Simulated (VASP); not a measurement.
Energy against volume of VN (rock salt). Calculation: vdW-DF2, VASP's PBE PAW potentials (set 64) (plane waves; VASP). Run with 520 eV cut-off, 15×15×15 Γ-centred mesh, first-order Methfessel-Paxton smearing of 0.10 eV, potentials V_sv N.

```tsv
V (Å³/atom)	E (eV/atom)
8.729	-6.81976
9.008	-6.84439
9.287	-6.85235
9.565	-6.84612
```

Problem. Fit these four points and predict the energy of the run at 9.844 Å³/atom.

Solution. A cubic in V^(−2/3), the third-order Birch-Murnaghan form, passes through the four points with V0 = 9.30 Å³/atom and B0 = 270 GPa, and gives -6.8277 eV/atom there. The run gave -6.8278 eV/atom, -0.1 meV/atom from the fit; all five points give B0 = 270 GPa.

The compound is VN in the rock salt structure, which distorts at low temperature. It was relaxed first. The run is not spin-polarised, so no magnetic state was tried.
